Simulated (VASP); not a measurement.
Method: PBEsol GGA, VASP's PBE PAW potentials (set 64) (plane waves; VASP 6.6.1).

Input for VASP

File KPOINTS:
```
Automatic mesh
0
Gamma
6 6 6
0 0 0
```

### POSCAR
```
AgNO3
6.3343170
  0.4022139786   0.2322183504   0.8856063006
 -0.4022139786   0.2322183504   0.8856063006
  0.0000000000  -0.4644367007   0.8856063006
Ag N O
2 2 6
Direct
  0.9810610657   0.9810610657   0.9810610657
  0.4810610657   0.4810610657   0.4810610657
  0.2265196725   0.2265196725   0.2265196725
  0.7265196725   0.7265196725   0.7265196725
  0.7134864983   0.9807867398   0.4850090235
  0.4850090235   0.7134864983   0.9807867398
  0.9807867398   0.4850090235   0.7134864983
  0.9850090235   0.4807867398   0.2134864983
  0.4807867398   0.2134864983   0.9850090235
  0.2134864983   0.9850090235   0.4807867398
```

### INCAR
```
# general
SYSTEM   = AgNO3
PREC     = Accurate
ENCUT    = 520
LREAL    = .False.   # projection in real space or not
LASPH    = .True.

# electronic loop
EDIFF    = 1E-7
NELM     = 100   # most electronic steps
ALGO     = Normal   # blocked Davidson
LMAXMIX  = 4   # l cut-off of mixed one-centre charges

# smearing
ISMEAR   = 0   # Gaussian
SIGMA    = 0.01   # width (eV)

# functional
GGA      = PS   # PBEsol

# ions
ISIF     = 2

# output
LWAVE    = .False.
LCHARG   = .False.

# other
LCALCPOL = .True.
DIPOL    = 0.123 0.137 0.151
```

POTCAR, in this order: Ag N O (PBE.64 set). Program: vasp_std.

Output of the run:

**OSZICAR**
```
       N       E                     dE             d eps       ncg     rms          rms(c)
DAV:   1     0.534640133985E+03    0.53464E+03   -0.37224E+04  2560   0.164E+03
DAV:   2    -0.233457380621E+02   -0.55799E+03   -0.54433E+03  2968   0.388E+02
DAV:   3    -0.619752632565E+02   -0.38630E+02   -0.38231E+02  3016   0.111E+02
DAV:   4    -0.625989446849E+02   -0.62368E+00   -0.62199E+00  3152   0.145E+01
DAV:   5    -0.626157708883E+02   -0.16826E-01   -0.16822E-01  3144   0.218E+00    0.175E+01
DAV:   6    -0.581213015472E+02    0.44945E+01   -0.20496E+01  3136   0.274E+01    0.894E+00
DAV:   7    -0.580272265194E+02    0.94075E-01   -0.20057E+00  2912   0.883E+00    0.586E+00
DAV:   8    -0.579793055287E+02    0.47921E-01   -0.47973E-01  3168   0.421E+00    0.121E+00
DAV:   9    -0.579626883930E+02    0.16617E-01   -0.83233E-02  3168   0.214E+00    0.381E-01
DAV:  10    -0.579641663611E+02   -0.14780E-02   -0.11100E-02  3072   0.661E-01    0.105E-01
DAV:  11    -0.579642202664E+02   -0.53905E-04   -0.53352E-04  3088   0.141E-01    0.368E-02
DAV:  12    -0.579642633400E+02   -0.43074E-04   -0.76413E-05  3064   0.539E-02    0.128E-02
DAV:  13    -0.579642766762E+02   -0.13336E-04   -0.11525E-05  3080   0.207E-02    0.374E-03
DAV:  14    -0.579642775454E+02   -0.86917E-06   -0.11438E-06  3072   0.612E-03    0.168E-03
DAV:  15    -0.579642776982E+02   -0.15284E-06   -0.28051E-07  2568   0.288E-03    0.270E-04
DAV:  16    -0.579642777040E+02   -0.57707E-08   -0.28723E-08  2024   0.951E-04
   1 F= -.57964278E+02 E0= -.57964278E+02  d E =-.150803E-52
```

**OUTCAR**
```
------------------------ aborting loop because EDIFF is reached ----------------------------------------
  FORCE on cell =-STRESS in cart. coord.  units (eV):
  Direction    XX          YY          ZZ          XY          YZ          ZX
  --------------------------------------------------------------------------------------
  Total        1.0256071      1.0256071      0.1588072     -0.0000000      0.0000000      0.0000000
  in kB       13.0270652     13.0270654      2.0171388     -0.0000000      0.0000000      0.0000000
  external PRESSURE =       9.3570898 kB  Pullay stress =       0.0000000 kB
  volume of cell :      126.14
      direct lattice vectors                 reciprocal lattice vectors
     2.547750843  1.470944644  5.609711045     0.196251530  0.113305873  0.059420767
    -2.547750843  1.470944644  5.609711045    -0.196251530  0.113305873  0.059420767
     0.000000000 -2.941889289  5.609711045     0.000000000 -0.226611745  0.059420767
 POSITION                                       TOTAL-FORCE (eV/Angst)
 -----------------------------------------------------------------------------------
      0.00000      0.00000     16.51041         0.000000      0.000000     -0.005247
      0.00000      0.00000      8.09584         0.000000      0.000000     -0.005247
      0.00000      0.00000      3.81213         0.000000      0.000000      0.009482
      0.00000      0.00000     12.22670         0.000000      0.000000      0.009482
     -0.68101      1.06534     12.22514        -0.131612      0.198797     -0.001412
     -0.58210     -1.12245     12.22514        -0.106357     -0.213377     -0.001412
      1.26312      0.05711     12.22514         0.237969      0.014581     -0.001412
      1.28463      1.52805      9.42029        -0.237969      0.014581     -0.001412
      0.68101     -1.87655      9.42029         0.131612      0.198797     -0.001412
     -1.96565      0.34850      9.42029         0.106357     -0.213377     -0.001412
 -----------------------------------------------------------------------------------
    total drift:                                0.000000      0.000000     -0.002007
  FREE ENERGIE OF THE ION-ELECTRON SYSTEM (eV)
  ---------------------------------------------------
  free  energy   TOTEN  =       -57.9642777040 eV

  energy  without entropy=      -57.9642777040  energy(sigma->0) =      -57.96427770

            Ionic dipole moment: p[ion]=(     2.42546     4.20102    11.50990 ) |e| Angst

 Total electronic dipole moment: p[elc]=(    -0.00000     0.00000     8.59693 ) |e| Angst
```
(Selected blocks of OUTCAR.)

The structure comes from a computed database's AgNO3 entry (R3c); how it stands against other phases isn't given here. It was relaxed first, and its atoms were then moved halfway towards a centrosymmetric arrangement, as one point on a path for the polarization. So this isn't the equilibrium structure, and forces remain on the atoms.
